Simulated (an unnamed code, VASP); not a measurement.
# ZrGa2SeS4 (1T-ZrSSe under alpha-Ga2S3 ferroelectric layer, AA') in two plane-wave programs

Aim: how closely do two programs agree when they are given the same cell, functional and k mesh? Of the first pair: The structure shown is the start of the unnamed-code relaxation below; VASP solves that cell, so the two are compared at the walk's first step.

Method: plane waves, with VASP 6.6.1 beside it; PBE with D3(BJ), in the unnamed code.

### 1. Starting point

The cell holds 8 atoms: 1 Se, 1 Zr, 4 S and 2 Ga. Its edges and angles: a = 3.695 Å, b = 3.695 Å, c = 56.007 Å, α = 90.0°, β = 90.0°, γ = 120.0°. Vacuum lies along c.

Structure file:

```cif
data_structure
_symmetry_space_group_name_H-M 'P 1'
_symmetry_Int_Tables_number 1
_cell_length_a 3.6950
_cell_length_b 3.6950
_cell_length_c 56.0065
_cell_angle_alpha 90.000
_cell_angle_beta 90.000
_cell_angle_gamma 120.000
_cell_volume 662.21
loop_
_atom_site_label
_atom_site_type_symbol
_atom_site_fract_x
_atom_site_fract_y
_atom_site_fract_z
_atom_site_occupancy
Se1 Se 0.66667 0.33333 0.38835 1
Zr2 Zr 0.00000 0.00000 0.42003 1
S3 S 0.33333 0.66667 0.44731 1
S4 S 0.33333 0.66667 0.50087 1
S5 S 0.00000 0.00000 0.56154 1
S6 S 0.33333 0.66667 0.61165 1
Ga7 Ga 0.00000 0.00000 0.52101 1
Ga8 Ga 0.66667 0.33333 0.58933 1
```

### 2. The unnamed code: relaxation, PBE with D3(BJ)

The unnamed code runs on its default PAW (the set named soft_2) files.

The two programs are compared at the cell with which this relaxation starts, whose forces are those of its first step.

The input, input.yaml:

```yaml
crystal:
  lattice:
    - [3.695, 0.0, 0.0]
    - [-1.8475, 3.199963867, 0.0]
    - [0.0, 0.0, 56.0065432647]
  atoms:
    - { symbol: Se, position: [0.6666666667, 0.3333333333, 0.3883474811] }
    - { symbol: Zr, position: [0.0, 0.0, 0.4200345058] }
    - { symbol: S, position: [0.3333333333, 0.6666666667, 0.4473094806] }
    - { symbol: S, position: [0.3333333333, 0.6666666667, 0.5008746504] }
    - { symbol: Ga, position: [0.0, 0.0, 0.5210063092] }
    - { symbol: S, position: [0.0, 0.0, 0.5615372877] }
    - { symbol: Ga, position: [0.6666666667, 0.3333333333, 0.5893336982] }
    - { symbol: S, position: [0.3333333333, 0.6666666667, 0.6116525189] }
  periodic: [true, true, false]
kpoints:
  mp_grid: { grid: [12, 12, 1] }
hamiltonian:
  xc: pbe
  dispersion: d3bj
scf:
  occupations: { method: fermi_dirac, width: 0.05 }
  convergence: { dr2_threshold: 1.0e-09 }
relax:
  f_tol: 0.004
  max_steps: 90
  cell: {}
output:
  write_potential: true
  write_density: true
  volumetric_format: npy
```

Started as:

```sh
$ dft run input.yaml --threads 4 --pin off --max-ram 8192MiB --backend cpu --events-out ev --progress --plain --runs-dir out
```

Numbers of over 12 decimals in the logs are rounded to 6 here.

The program printed:

```text
Warning: relax.cell: scf.convergence.dr2_threshold = 1e-9 eV is looser than the 1.57932820611e-10 eV advised for a relaxation that steers and ends on the stress (1e-10 eV for each atom of the cell: 8, times the square of relax.cell.stress_2d_tol = 0.05 N/m over 22.5 Å (the atoms' height at the walk's start and 5 Å past either face), 2.222e-2 GPa, over a crystal's default 0.05). What an SCF threshold leaves in a stress goes as its square root, and in the free energy as the threshold itself, and one threshold admits the most on a small cell: [figures from the program's tests cut] Set scf.convergence.dr2_threshold to 1.57932820611e-10 eV or tighter. [rest of the remark cut]
Engine: dft, aarch64-unknown-linux-gnu
Pseudopotentials: kind: paw
Pseudopotential: Se, paw, valence charge 16, recommended cutoff 420 eV (normal), Se.paw
Pseudopotential: Zr, paw, valence charge 12, recommended cutoff 420 eV (normal), Zr.paw
Pseudopotential: S, paw, valence charge 6, recommended cutoff 420 eV (normal), S.paw
Pseudopotential: Ga, paw, valence charge 13, recommended cutoff 420 eV (normal), Ga.paw
Functional definition: PBE
  parameter kappa = 0.804
  parameter beta = 0.066725
  exchange = pbe_x(kappa = kappa, mu = beta*pi^2/3)
  correlation = pbe_c(beta = beta)
Crystal: 8 atoms, lattice volume = 662.214 Å³
Basis set: ecut = 420 eV, 13015 PW (Γ), exchange–correlation on 50×50×750 points (8 copies of the dense FFT grid, shifted against one another)
Bands: 47, of which v1, the nominal top of the filled ones, is band 39 counted from 1 (38 counted from 0)
Symmetry: 6 space group operations
Space group: P3m1 (ITA 156), of the structure as read, at distance tolerance 8.7e-5 Å
k-points: 19 of 144 (time reversal used)
Non-local potential: Se, projectors of the file, l = 0: 2, l = 1: 2, l = 2: 3, l = 3: 1
Non-local potential: Zr, projectors of the file, l = 0: 3, l = 1: 2, l = 2: 2, l = 3: 2
Non-local potential: S, projectors of the file, l = 0: 2, l = 1: 2, l = 2: 2
Non-local potential: Ga, projectors of the file, l = 0: 2, l = 1: 2, l = 2: 3, l = 3: 1
PAW form: soft (Blöchl's): semilocal exchange-correlation on the pseudo side does not see the compensation charge
PAW one-centre angular grid: Se, 590 points (default); XC on 64 Gauss nodes
PAW one-centre angular grid: Zr, 590 points (default); XC on 64 Gauss nodes
PAW one-centre angular grid: S, 110 points (default); XC on 64 Gauss nodes
PAW one-centre angular grid: Ga, 590 points (default); XC on 64 Gauss nodes
Initial density: superposition of atomic densities (neutral atoms: chi_scale 0, normalization atom), corrected by the library's trained network
Initial wavefunctions: pseudopotential atomic-orbital guess
Functional: x = pbe(κ = 0.804, μ = 0.219515), c = pbe(β = 0.066725)
SCF iter   1: F=—  HF=-20836.280532 eV  |F-HF|=—  |Δ(HF+E_count)|=         —  Δρ=9.68e-4  dr2=1.41e-1  ethr=1.77e-3  ⟨swp⟩=15.2  Hψ=5632  notcnv=0  defer=2
preconditioner: auto → LDOS  [insulator: Δε(μ)=0.262 eV  Ē_g=11.339 eV  σ=0.050 eV  W_gap=0.85  n_scr=34 (ndim 8)  ℏωp=11.2 eV  f_vac=0.712  D(μ)=0.11/eV (n_scr^D=2)  ε∞_Penn≈2.0  β→1.0]
SCF iter   2: F=—  HF=-20836.895647 eV  |F-HF|=—  |Δ(HF+E_count)|=   6.15e-1  Δρ=1.26e-2  dr2=6.34e1  ethr=1.81e-4  ⟨swp⟩=4.5  Hψ=2069  notcnv=0  defer=28  recentre
SCF iter   3: F=—  HF=-20836.275879 eV  |F-HF|=—  |Δ(HF+E_count)|=   6.20e-1  Δρ=7.22e-4  dr2=1.11e-1  ethr=1.81e-4  ⟨swp⟩=4.1  Hψ=1664  notcnv=0  defer=21
SCF iter   4: F=—  HF=-20836.273510 eV  |F-HF|=—  |Δ(HF+E_count)|=   2.37e-3  Δρ=6.44e-4  dr2=1.05e-1  ethr=1.43e-4  ⟨swp⟩=1.6  Hψ=1101  notcnv=0  defer=20
SCF iter   5: F=—  HF=-20836.269254 eV  |F-HF|=—  |Δ(HF+E_count)|=   4.26e-3  Δρ=4.14e-4  dr2=6.23e-2  ethr=1.34e-4  ⟨swp⟩=1.5  Hψ=898  notcnv=0  defer=20
SCF iter   6: F=—  HF=-20836.266997 eV  |F-HF|=—  |Δ(HF+E_count)|=   2.26e-3  Δρ=3.39e-4  dr2=4.41e-2  ethr=7.99e-5  ⟨swp⟩=1.6  Hψ=950  notcnv=0  defer=20
SCF iter   7: F=—  HF=-20836.264447 eV  |F-HF|=—  |Δ(HF+E_count)|=   2.55e-3  Δρ=2.55e-4  dr2=2.46e-2  ethr=5.66e-5  ⟨swp⟩=1.6  Hψ=961  notcnv=0  defer=20
SCF iter   8: F=—  HF=-20836.263137 eV  |F-HF|=—  |Δ(HF+E_count)|=   1.31e-3  Δρ=1.97e-4  dr2=1.29e-2  ethr=3.16e-5  ⟨swp⟩=1.5  Hψ=1121  notcnv=0  defer=32
SCF iter   9: F=—  HF=-20836.262115 eV  |F-HF|=—  |Δ(HF+E_count)|=   1.02e-3  Δρ=1.22e-4  dr2=5.28e-3  ethr=1.66e-5  ⟨swp⟩=1.7  Hψ=1008  notcnv=0  defer=32
[...]
Initial wavefunctions: pseudopotential atomic-orbital guess (no wavefunctions were taken with the density)
iter 1 solved again at ethr=1.06e-7 eV; its pass at ethr=3.10e-3 eV (dr2=8.31e-5 eV) is discarded
SCF iter   1: F=—  HF=-20836.704676 eV  |F-HF|=—  |Δ(HF+E_count)|=         —  Δρ=1.58e-5  dr2=4.37e-7  ethr=1.06e-7  ⟨swp⟩=6.1  Hψ=9902  notcnv=0
preconditioner: auto → LDOS  [insulator: Δε(μ)=0.406 eV  Ē_g=11.459 eV  σ=0.050 eV  W_gap=0.96  n_scr=34 (ndim 8)  ℏωp=11.3 eV  f_vac=0.713  D(μ)=0.07/eV (n_scr^D=2)  ε∞_Penn≈2.0  β→1.0]
SCF iter   2: F=—  HF=-20836.704658 eV  |F-HF|=—  |Δ(HF+E_count)|=   1.80e-5  Δρ=1.12e-5  dr2=4.18e-7  ethr=5.61e-10  ⟨swp⟩=3.7  Hψ=2371  notcnv=0
SCF iter   3: F=—  HF=-20836.704658 eV  |F-HF|=—  |Δ(HF+E_count)|=   3.98e-7  Δρ=5.69e-6  dr2=2.62e-7  ethr=5.36e-10  ⟨swp⟩=2.3  Hψ=1687  notcnv=0
SCF iter   4: F=—  HF=-20836.704658 eV  |F-HF|=—  |Δ(HF+E_count)|=   1.50e-7  Δρ=2.12e-6  dr2=7.05e-8  ethr=3.36e-10  ⟨swp⟩=2.9  Hψ=1806  notcnv=0
SCF iter   5: F=—  HF=-20836.704658 eV  |F-HF|=—  |Δ(HF+E_count)|=   2.19e-8  Δρ=4.14e-7  dr2=4.26e-9  ethr=9.04e-11  ⟨swp⟩=2.8  Hψ=1704  notcnv=0
SCF iter   6: F=-20836.704658 eV  HF=-20836.704658 eV  |F-HF|=2.98e-10  |Δ(HF+E_count)|=  7.13e-10  Δρ=1.53e-7  dr2=9.09e-10  ethr=1.28e-12  ⟨swp⟩=13.9  Hψ=8260  notcnv=0
SCF 8 converged in 6 iterations: F = -20836.704658 eV  dr2 = 9.09e-10
relax step   8: F+E_penalty+E_count = -20836.70465770 eV  Δ(F+E_penalty+E_count) = +8.397e-4 eV  max|allowed force component| = 2.641e-3 eV/Å  Δτ_max = 0.0000 Å  P = +0.007 N/m  Ω = 642.253 Å³  fix = [c, alpha, beta]  reactions: c +0.000 N/m  stress off target by 7.00e-3 N/m on what of the cell is left free  SCF on the basis re-selected at this cell (its energy is not comparable with the rows above)  (6 SCF iters)
basis re-selected at this cell: Δ(F+E_penalty+E_count) = +8.397e-4 eV, ΔP = +0.003 N/m vs the last step (what re-selecting the basis moved, of the pressure what is left beyond the Pulay correction that the steps carried, after the strain that the cell walked since its last selection, with what the two solves' SCF thresholds leave and, on support functions, any second-order correction that the steps lacked; it is no m [...]
WARN: The output density's exchange-correlation potential varies sharply where the density is thin. Do not read a vacuum level from v_tot or v_xc, or from such a field of the output density. On a cell that repeats whose density bears no net charge and no dipole along the vacuum's axis use v_es (v_loc + v_h of the components); under efield.dipole_correction with no amplitude use v_es + v_field, which holds any externa [...]
SCF converged after 6 iterations
Free energy (F): -20836.704658 eV
Harris-Foulkes:  -20836.704658 eV  (|F-HF|=2.98e-10)
Internal energy: -20836.703613 eV  (E = F + TS)
E sigma→0 (E₀):  -20836.704135 eV
Entropy (-TS):   -0.001045 eV (-0.131 meV/atom)
Fermi energy:    -6.024413 eV
--- Per-component energies (eV) ---
  E_band       = -1713.482748
  E_kinetic    = 1110.331512
  E_local      = -429267.751201  (includes V_loc(G=0)·N_el)
  E_nonlocal   = 451.502514
  E_hartree    = 213730.462346
  E_xc         = -791.767400
  E_vxc        = -754.014785  (∫ρ·V_xc dr)
  E_paw        = -11250.427622  (= ΣΔE_a)
  E_vpaw       = -714.472819  (= ΣTr[D̂ρ^β])
  E_aug_tail   = -0.000771  (compensation charges beyond the density's cutoff)
  E_ewald      = 205183.137162
  E_disp       = -2.190153  (pairwise vdW)
  E_smearing   = -0.001045  (= −TS)
  E_closure    = 0.000000  (closes the sum)
  Σ components = -20836.704658   (vs F -20836.704658, Δ=0.00e0)
--- Forces (eV/Å), atoms counted from 1 ---
  atom   1  Se     0.00000000     0.00000000    -0.00010058
  atom   2  Zr    -0.00000000    -0.00000000    -0.00088984
  atom   3  S      0.00000000    -0.00000000     0.00093663
  atom   4  S      0.00000000     0.00000000    -0.00127347
  atom   5  Ga     0.00000000    -0.00000000     0.00143227
  atom   6  S      0.00000000     0.00000000    -0.00126850
  atom   7  Ga     0.00000000     0.00000000     0.00264148
  atom   8  S      0.00000000    -0.00000000    -0.00147690
  max |Σ_I F_I| component: 1.10e-6 eV/Å
--- 2D stress c σ (N/m, compression-positive) ---
        0.007004      -0.000000      -0.000000
       -0.000000       0.007004      -0.000000
       -0.000000      -0.000000       0.000000
  P = ½ c Tr σ = 0.0070 N/m
--- Band table (eV; the first three rows and the last of 19) ---
  k-point 0: bands = [... 35 lower, -6.4733, -6.4733, -6.2485, -6.2485, -5.0468, -5.0468, -4.6284, -4.3208, ... 4 higher]
  k-point 1: bands = [... 35 lower, -6.8161, -6.6098, -6.5040, -6.3092, -4.9825, -4.7547, -4.3516, -4.0520, ... 4 higher]
  k-point 2: bands = [... 35 lower, -7.1045, -6.9374, -6.9049, -6.2543, -5.1265, -4.2590, -3.9879, -3.6075, ... 4 higher]
  k-point 18: bands = [... 35 lower, -8.4236, -8.3162, -8.0775, -6.5627, -4.1550, -3.8298, -3.6266, -3.6097, ... 4 higher]
  the weakly bound empty levels are not read free of the cell's end (no_gap_told)
--- Relaxed structure (7 steps of the walk, 7 accepted, 1 SCFs on fresh bases) ---
  F+E_penalty+E_count = -20836.70465770 eV   max|allowed force component| = 2.641e-3 eV/Å   (the final SCF, on the basis selected at the relaxed cell)
  cell:  # Å, volume = 642.2535 Å³
    - [3.638887, 4.153223199944096e-18, 0]
    - [-1.819443, 3.151368, 0]
    - [0, 0, 56.0065432647]
  atoms:
    - { symbol: Se, position: [0.666667, 0.333333, 0.387177] }
    - { symbol: Zr, position: [-9.419153660523027e-17, 1.7347234759768086e-17, 0.417052] }
    - { symbol: S, position: [0.333333, 0.666667, 0.442564] }
    - { symbol: S, position: [0.333333, 0.666667, 0.505229] }
    - { symbol: Ga, position: [-9.095205099359005e-17, 1.7347234759768068e-17, 0.523799] }
    - { symbol: S, position: [-9.160713861672133e-17, 1.7347234759768068e-17, 0.563162] }
    - { symbol: Ga, position: [0.666667, 0.333333, 0.590426] }
    - { symbol: S, position: [0.333333, 0.666667, 0.610687] }
```

Run time: 2.8 min. Hardware: 4 threads of Arm Neoverse V1, shared host; peak memory 1.3 GiB.

(Part 1 of 2 ends here.)

[Lines on the potential files, build, host, timing and source positions are cut from VASP's logs without a mark.]

[Logs are printed without paths, hosts, clocks, repeated set-up lines and the standing remarks that a program may print on its own settings, such as how far it seeks lower states.]

[Hosts, paths, dates, database ids (printed as entryN), source tags and the programs' standing remarks are cut or masked in the printed files.]

[VASP runs that did not converge can be left out without a line of their own.]
